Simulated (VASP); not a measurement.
Level of theory: PBE GGA with D3 dispersion (zero damping), VASP's PBE PAW potentials (set 64) (plane waves; VASP).

The input files of a VASP run:

**POSCAR**
```
Sn
1
    0.0000000000     3.3069118771     3.3069118771
    3.3069118771     0.0000000000     3.3069118771
    3.3069118771     3.3069118771     0.0000000000
Sn
2
Direct
  0.0000000000   0.0000000000   0.0000000000
  0.2500000000   0.2500000000   0.2500000000
```

INCAR:
```
ALGO = Normal
EDIFF = 1E-7
ENCUT = 520
GGA = PE
ICHARG = 11
ISMEAR = 0
IVDW = 11
LASPH = .True.
LCHARG = .False.
LMAXMIX = 4
LORBIT = 11
LREAL = .False.
LWAVE = .False.
NELM = 100
PREC = Accurate
SIGMA = 0.05
SYSTEM = Sn
```

KPOINTS:
```
k-points along high-symmetry lines
15
Line-mode
Reciprocal
  0.000000   0.000000   0.000000 ! GAMMA
  0.500000   0.000000   0.500000 ! X

  0.500000   0.000000   0.500000 ! X
  0.625000   0.250000   0.625000 ! U

  0.375000   0.375000   0.750000 ! K
  0.000000   0.000000   0.000000 ! GAMMA

  0.000000   0.000000   0.000000 ! GAMMA
  0.500000   0.500000   0.500000 ! L

  0.500000   0.500000   0.500000 ! L
  0.500000   0.250000   0.750000 ! W

  0.500000   0.250000   0.750000 ! W
  0.500000   0.000000   0.500000 ! X
```

POTCAR, in this order: Sn_d (PBE.64 set). Program: vasp_std. Read from the step before: CHGCAR.

Output of the run:

**OUTCAR**
```
 ion  position               nearest neighbor table
   1  0.000  0.000  0.000-   2 2.86   2 2.86   2 2.86   2 2.86
   2  0.250  0.250  0.250-   1 2.86   1 2.86   1 2.86   1 2.86
  LATTYP: Found a face centered cubic cell.
 ALAT       =     6.6138237542
 Subroutine PRICEL returns:
 Original cell was already a primitive cell.
 Subroutine GETGRP returns: Found 48 space group operations
The static configuration has the point symmetry T_d .
 The point group associated with its full space group is O_h .
The dynamic configuration has the point symmetry T_d .
 Subroutine INISYM returns: Found 48 space group operations
   k-points           NKPTS =     90   k-points in BZ     NKDIM =     90   number of bands    NBANDS=     18
   number of dos      NEDOS =    301   number of ions     NIONS =      2
   total plane-waves  NPLWV =  46656
   dimension x,y,z NGX =    36 NGY =   36 NGZ =   36
   dimension x,y,z NGXF=    72 NGYF=   72 NGZF=   72
   ions per type =               2
   PREC   = accura    normal or accurate (medium, high low for compatibility)
   ISTART =      0    job   : 0-new  1-cont  2-samecut
   ICHARG =     11    charge: 1-file 2-atom 10-const
   ISPIN  =      1    spin polarized calculation?
   LNONCOLLINEAR =      F non collinear calculations
   LSORBIT =      F    spin-orbit coupling
   INIWAV =      1    electr: 0-lowe 1-rand  2-diag
...
```

**OSZICAR**
```
       N       E                     dE             d eps       ncg     rms          rms(c)
DAV:   1     0.204319596179E+03    0.20432E+03   -0.15074E+04  3242   0.217E+03
DAV:   2     0.130028874068E+02   -0.19132E+03   -0.18938E+03  3248   0.433E+02
DAV:   3    -0.568375852024E+01   -0.18687E+02   -0.18383E+02  3662   0.143E+02
DAV:   4    -0.633354630310E+01   -0.64979E+00   -0.64134E+00  3566   0.281E+01
DAV:   5    -0.636025520474E+01   -0.26709E-01   -0.26699E-01  4420   0.540E+00
DAV:   6    -0.636098478978E+01   -0.72959E-03   -0.72957E-03  3812   0.725E-01
DAV:   7    -0.636102415912E+01   -0.39369E-04   -0.39369E-04  4618   0.144E-01
DAV:   8    -0.636102458342E+01   -0.42430E-06   -0.42420E-06  3854   0.177E-02
DAV:   9    -0.636102459273E+01   -0.93123E-08   -0.97167E-08  2358   0.308E-03
   1 F= -.67206670E+01 E0= -.67186132E+01  d E =-.410759E-02
```

OUTCAR:
```
 val. band max:        5.0884091280   @ k =   0.0536   0.0536   0.1071

 cond. band min:       5.1194431558   @ k =   0.0357   0.0357   0.0357



 k-point     1 :       0.0000    0.0000    0.0000
  band No.  band energies     occupation
      1     -16.5225      2.00000
      2     -16.5225      2.00000
      3     -16.5225      2.00000
      4     -16.4706      2.00000
      5     -16.4706      2.00000
      6     -16.2051      2.00000
      7     -16.2051      2.00000
      8     -16.2051      2.00000
      9     -16.2018      2.00000
     10     -16.2018      2.00000
     11      -5.1772      2.00000
     12       4.0327      2.00000
     13       5.1451      0.34793
     14       5.1451      0.34793
     15       5.1451      0.34793
     16       7.2097      0.00000
     17       7.2097      0.00000
     18       7.2097      0.00000

 k-point     2 :       0.0357    0.0000    0.0357
  band No.  band energies     occupation
      1     -16.5234      2.00000
      2     -16.5232      2.00000
      3     -16.5232      2.00000
      4     -16.4697      2.00000
      5     -16.4680      2.00000
      6     -16.2152      2.00000
      7     -16.2042      2.00000
      8     -16.2042      2.00000
      9     -16.2026      2.00000
     10     -16.1937      2.00000
     11      -5.1617      2.00000
     12       3.8188      2.00000
     13       5.0689      1.77670
     14       5.0689      1.77669
     15       5.3529      0.00000
     16       7.1576      0.00000
     17       7.3056      0.00000
     18       7.3056      0.00000

 k-point     3 :       0.0714    0.0000    0.0714
  band No.  band energies     occupation
      1     -16.5256      2.00000
      2     -16.5251      2.00000
      3     -16.5251      2.00000
      4     -16.4671      2.00000
      5     -16.4608      2.00000
      6     -16.2286      2.00000
      7     -16.2051      2.00000
      8     -16.2016      2.00000
      9     -16.2016      2.00000
     10     -16.1863      2.00000
...
```

The density is held fixed in this step, so its total energy and stress have no physical meaning. The printed band edges don't mark a gap: valence and conduction bands touch at Γ, in the threefold, partly filled level at 5.1451 eV, so the gap is zero at this level. Unless said otherwise, spin-orbit coupling is left out, though it shifts the bands of the heavy elements here.

The compound is Sn in the diamond structure, grey tin, stable below 13 °C. It was relaxed first, which changed the volume by +6 %.
